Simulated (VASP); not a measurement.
# ScPd3 (Fm-3m) in VASP: relaxation of cell and atoms with PBEsol

Aim: the relaxation of cell and atoms of ScPd3 with PBEsol.

Everything below comes from runs of VASP 6.6.1. Logs are shortened: lines on timing, memory, paths and dates and some standing lists are left out, and cuts for length are marked.

## (1) The cell of the first run

It takes space group Fm-3m (No. 225, cubic). The conventional cell has a = 6.309 Å, b = 6.309 Å, c = 6.309 Å, α = 90.00°, β = 90.00°, γ = 90.00°. Within 3.6 Å of Sc (site symmetry m-3m) lie 14 Pd at 2.73 to 3.15 Å. Pd (site symmetry m-3m) has 8 Pd at 2.73 Å and 6 Sc at 3.15 Å within 3.6 Å. Pd (site symmetry -43m) has 4 Sc at 2.73 Å and 10 Pd at 2.73 to 3.15 Å within 3.6 Å.

## (2) Relaxation of cell and atoms, PBEsol

Contents of INCAR:

```
SYSTEM = ScPd3
PREC = Accurate
ENCUT = 500
EDIFF = 1E-7
ISMEAR = 0
SIGMA = 0.1
LREAL = .FALSE.
LASPH = .TRUE.
NELM = 120
ALGO = Normal
ISIF = 3
LWAVE = .FALSE.
LCHARG = .FALSE.
GGA = PS
IBRION = 2
NSW = 60
EDIFFG = -0.01
GGA_COMPAT = .FALSE.
NELMIN = 4
```

Contents of KPOINTS:

```
regular mesh
0
G
  6 6 6
  0 0 0
```

Contents of POSCAR:

```
ScPd3
1.0
    0.0000000000      3.1547082508      3.1547082508
    3.1547082508      0.0000000000      3.1547082508
    3.1547082508      3.1547082508      0.0000000000
Sc Pd
1 3
Direct
    0.0000000000      0.0000000000      0.0000000000
    0.5000000000      0.5000000000      0.5000000000
    0.2500000000      0.2500000000      0.2500000000
    0.7500000000      0.7500000000      0.7500000000
```

Potentials or basis: VASP PAW PBE potentials, release 64 (Sc_sv, Pd).

Command:

```bash
cat potpaw_PBE.64/Sc_sv/POTCAR potpaw_PBE.64/Pd/POTCAR > POTCAR
mpirun -np 1 vasp_std > vasp.out
```

OUTCAR:

```text
SYSTEM = ScPd3
   PREC = Accurate
   ENCUT = 500
   EDIFF = 1E-7
   ISMEAR = 0
   LREAL = .FALSE.
   LASPH = .TRUE.
   NELM = 120
   ISIF = 3
   GGA = PS
   IBRION = 2
   NSW = 60
   EDIFFG = -0.01
   NELMIN = 4

 ion  position               nearest neighbor table
   1  0.000  0.000  0.000-   4 2.73   4 2.73   3 2.73   3 2.73   4 2.73   3 2.73   4 2.73   3 2.73
                             2 3.15   2 3.15   2 3.15   2 3.15   2 3.15   2 3.15
   2  0.500  0.500  0.500-   3 2.73   3 2.73   4 2.73   4 2.73   4 2.73   4 2.73   3 2.73   3 2.73
                             1 3.15   1 3.15   1 3.15   1 3.15   1 3.15   1 3.15
   3  0.250  0.250  0.250-   1 2.73   1 2.73   2 2.73   2 2.73   2 2.73   2 2.73   1 2.73   1 2.73
                             4 3.15   4 3.15   4 3.15   4 3.15   4 3.15   4 3.15
   4  0.750  0.750  0.750-   2 2.73   2 2.73   1 2.73   1 2.73   2 2.73   1 2.73   2 2.73   1 2.73
                             3 3.15   3 3.15   3 3.15   3 3.15   3 3.15   3 3.15

  LATTYP: Found a face centered cubic cell.
 ALAT       =     6.3094165016

  Lattice vectors:

 A1 = (   0.0000000000,   3.1547082508,   3.1547082508)
 A2 = (   3.1547082508,   0.0000000000,   3.1547082508)
 A3 = (   3.1547082508,   3.1547082508,   0.0000000000)

Analysis of symmetry for initial positions (statically):
=====================================================================
 Subroutine PRICEL returns:
 Original cell was already a primitive cell.

 Routine SETGRP: Setting up the symmetry group for a
 face centered cubic supercell.

 Subroutine GETGRP returns: Found 48 space group operations
 (whereof 48 operations were pure point group operations)
 out of a pool of 48 trial point group operations.

The static configuration has the point symmetry O_h .

Analysis of symmetry for dynamics (positions and initial velocities):
=====================================================================
 Subroutine PRICEL returns:
 Original cell was already a primitive cell.

 Routine SETGRP: Setting up the symmetry group for a
 face centered cubic supercell.

 Subroutine GETGRP returns: Found 48 space group operations
 (whereof 48 operations were pure point group operations)
 out of a pool of 48 trial point group operations.

The dynamic configuration has the point symmetry O_h .

 Subroutine INISYM returns: Found 48 space group operations
 (whereof 48 operations are pure point group operations),
 and found     1 'primitive' translations

----------------------------------------------------------------------------------------

                                     Primitive cell

  volume of cell :      62.7925

  direct lattice vectors                    reciprocal lattice vectors
     0.000000000  3.154708251  3.154708251    -0.158493262  0.158493262  0.158493262
     3.154708251  0.000000000  3.154708251     0.158493262 -0.158493262  0.158493262
     3.154708251  3.154708251  0.000000000     0.158493262  0.158493262 -0.158493262

  length of vectors
     4.461431194  4.461431194  4.461431194     0.274518382  0.274518382  0.274518382

  position of ions in fractional coordinates (direct lattice)
     0.000000000  0.000000000  0.000000000
     0.500000000  0.500000000  0.500000000
     0.250000000  0.250000000  0.250000000
     0.750000000  0.750000000  0.750000000

  ion indices of the primitive-cell ions
   primitive index   ion index
                 1           1
                 2           2
                 3           3
                 4           4

----------------------------------------------------------------------------------------

 KPOINTS: regular mesh

Automatic generation of k-mesh.
 Grid dimensions read from file:
 generate k-points for:    6    6    6

 Generating k-lattice:

  Cartesian coordinates                     Fractional coordinates (reciprocal lattice)
    -0.026415544  0.026415544  0.026415544     0.166666667  0.000000000  0.000000000
     0.026415544 -0.026415544  0.026415544     0.000000000  0.166666667  0.000000000
     0.026415544  0.026415544 -0.026415544     0.000000000  0.000000000  0.166666667

  Length of vectors
     0.045753064  0.045753064  0.045753064

  Shift w.r.t. Gamma in fractional coordinates (k-lattice)
     0.000000000  0.000000000  0.000000000

 Subroutine IBZKPT returns following result:
 ===========================================

 Found     16 irreducible k-points:

 Following reciprocal coordinates:
            Coordinates               Weight
  0.000000  0.000000  0.000000      1.000000
  0.166667  0.000000  0.000000      8.000000
  0.333333  0.000000  0.000000      8.000000
  0.500000  0.000000  0.000000      4.000000
  0.166667  0.166667  0.000000      6.000000
  0.333333  0.166667  0.000000     24.000000
[... 8 lines left out ...]
 -0.333333  0.333333  0.166667     24.000000
 -0.333333  0.500000  0.166667     12.000000
   k-points           NKPTS =     16   k-points in BZ     NKDIM =     16   number of bands    NBANDS=     24
   number of dos      NEDOS =    301   number of ions     NIONS =      4
   total plane-waves  NPLWV =  46656
   dimension x,y,z NGX =    36 NGY =   36 NGZ =   36
   dimension x,y,z NGXF=    72 NGYF=   72 NGZF=   72
   ions per type =               1   3
   NGX,Y,Z   is equivalent  to a cutoff of  13.41, 13.41, 13.41 a.u.
   NGXF,Y,Z  is equivalent  to a cutoff of  26.83, 26.83, 26.83 a.u.
 SYSTEM =  ScPd3
   PREC   = accura    normal or accurate (medium, high low for compatibility)
   ISTART =      0    job   : 0-new  1-cont  2-samecut
   ICHARG =      2    charge: 1-file 2-atom 10-const
   ISPIN  =      1    spin polarized calculation?
   LNONCOLLINEAR =      F non collinear calculations
   LSORBIT =      F    spin-orbit coupling
   LASPH  =      T    aspherical Exc in radial PAW
   ENCUT  =  500.0 eV  36.75 Ry    6.06 a.u.   8.13  8.13  8.13*2*pi/ulx,y,z
   NELM   =    120;   NELMIN=  4; NELMDL= -5     # of ELM steps
   EDIFF  = 0.1E-06   stopping-criterion for ELM
   LREAL  =      F    real-space projection
   EDIFFG = -.1E-01   stopping-criterion for IOM
   NSW    =     60    number of steps for IOM
   IBRION =      2    ionic relax: 0-MD 1-quasi-New 2-CG
   NFREE  =      1    steps in history (QN), initial steepest desc. (CG)
   ISIF   =      3    stress and relaxation
   ISYM   =      2    0-nonsym 1-usesym 2-fastsym
   POTIM  = 0.5000    time-step for ionic-motion
   TEBEG  =    0.0;   TEEND  =   0.0 temperature during run
   PSTRESS=    0.0 pullay stress
   NELECT =      41.0000    total number of electrons
   NUPDOWN=      -1.0000    fix difference up-down
   EMIN   =  10.00;   EMAX   =-10.00  energy-range for DOS
   EFERMI =   0.00;   METHOD = LEGACY
   ISMEAR =     0;   SIGMA  =   0.10  broadening in eV -4-tet -1-fermi 0-gaus
   EFERMI_NEDOS =   21; number of points for ismear=-14 and -15
   IALGO  =     38    algorithm
   IMIX   =      4    mixing-type and parameters
     AMIX     =   0.40;   BMIX     =  1.00
     AMIX_MAG =   1.60;   BMIX_MAG =  1.00
  volume/ion in A,a.u.               =      15.70       105.94
  Fermi-wavevector in a.u.,A,eV,Ry     =   1.420257  2.683896 27.444716  2.017130
  Thomas-Fermi vector in A             =   2.541191
   LORBIT       =      0    0 simple, 1 ext, 2 COOP (PROOUT), +10 PAW based schemes
   GGA     = PS    functional components
   LHFCALC =     F    Hartree Fock is set to
   AEXX    =    0.0000 exact exchange contribution
   IVDW    =     0    specifies the selected vdW correction
   LEPSILON=     F    determine dielectric tensor
   LRPA    =     F    only Hartree local field effects (RPA)
 conjugate gradient relaxation of ions
 non-spin polarized calculation
 Gauss-broadening in eV      SIGMA  =   0.10
  energy-cutoff  :      500.00
  volume of cell :       62.79
 maximum number of plane-waves:      1639
 NGX is ok and might be reduce to    36
   NGX = 17   NGY = 17   NGZ = 17

--------------------------------------- Ionic step        1  -------------------------------------------

 number of electron      41.0000007 magnetization

 Free energy of the ion-electron system (eV)
  ---------------------------------------------------
  ext. energy  EPLUGINS =         0.00000000
  ---------------------------------------------------
  free energy    TOTEN  =       -27.24833631 eV

  energy without entropy =      -27.23486895  energy(sigma->0) =      -27.24160263

------------------------ aborting loop because EDIFF is reached ----------------------------------------

  FORCE on cell =-STRESS in cart. coord.  units (eV):
  Direction    XX          YY          ZZ          XY          YZ          ZX
  --------------------------------------------------------------------------------------
  -------------------------------------------------------------------------------------
  Total        0.0513055      0.0513055      0.0513055     -0.0000000      0.0000000      0.0000000
  in kB        1.3090812      1.3090812      1.3090812     -0.0000000      0.0000000      0.0000000
  external PRESSURE =       1.3090812 kB  Pullay stress =       0.0000000 kB
[... 61 lines left out ...]
  energy  without entropy=      -27.2348943401  energy(sigma->0) =      -27.24160815

--------------------------------------- Ionic step        3  -------------------------------------------

 number of electron      41.0000007 magnetization

 Free energy of the ion-electron system (eV)
  ---------------------------------------------------
  ext. energy  EPLUGINS =         0.00000000
  ---------------------------------------------------
  free energy    TOTEN  =       -27.24835652 eV

  energy without entropy =      -27.23490754  energy(sigma->0) =      -27.24163203

 E-fermi :   8.6280     XC(G=0): -12.7319

 val. band max:        8.6225805980   @ k =   0.5000   0.3333   0.0000
 cond. band min:       8.6719585661   @ k =  -0.3333   0.5000   0.1667
 fundamental gap:      0.0493779681
 Fermi energy:         8.6280312072

 k-point     1 :       0.0000    0.0000    0.0000
  band No.  band energies     occupation
      1     -40.6718      2.00000
      2     -19.4104      2.00000
      3     -19.4104      2.00000
      4     -19.4104      2.00000
      5       1.5851      2.00000
      6       3.6208      2.00000
[... 452 lines left out ...]
  FREE ENERGIE OF THE ION-ELECTRON SYSTEM (eV)
  ---------------------------------------------------
  free  energy   TOTEN  =       -27.2483565187 eV

  energy  without entropy=      -27.2349075406  energy(sigma->0) =      -27.24163203

 reached required accuracy - stopping structural energy minimisation
```

Wall time 1.8 min (1 thread of Intel Xeon 8481C, shared host); peak memory 0.22 GiB.

What came out:

| Quantity | Value |
| --- | --- |
| Free energy | -27.2484 eV |
| Relaxed volume | 15.71 Å³/atom |
| Relaxed cell | a = 4.463 Å, b = 4.463 Å, c = 4.463 Å, α = 60.00°, β = 60.00°, γ = 60.00° |
| Space group after relaxing (to 0.1 Å) | Fm-3m (No. 225) |
| Energy gained by relaxing | 0.0 meV/atom |
| Ionic steps | 3 |
| Pressure after relaxing | 0.0 GPa |
| Band gap on the k mesh | zero (an odd number of electrons rules out a gap without spin polarisation) |

Final structure:
```
Sc Pd
1.0
     0.00000    3.15554    3.15554
     3.15554    0.00000    3.15554
     3.15554    3.15554    0.00000
Sc Pd
1 3
Direct
  0.00000 0.00000 0.00000
  0.50000 0.50000 0.50000
  0.25000 0.25000 0.25000
  0.75000 0.75000 0.75000
```

Levels at points of the mesh, in eV from the Fermi level:
```csv
k point,band 18,band 19,band 20,band 21,band 22,band 23
"(0.00, 0.00, 0.00)",-1.22,-1.13,-1.13,2.11,2.11,2.11
"(0.50, 0.00, 0.00)",-1.30,-0.88,-0.88,-0.07,1.52,1.52
"(0.50, 0.50, 0.00)",-1.18,-1.18,-0.42,0.12,1.10,1.10
```

Caveat: the PAW data sets were made with another functional, which shifts forces and pressure a little.

The gap in the log of VASP goes by the Fermi energy; the results here count the filled bands.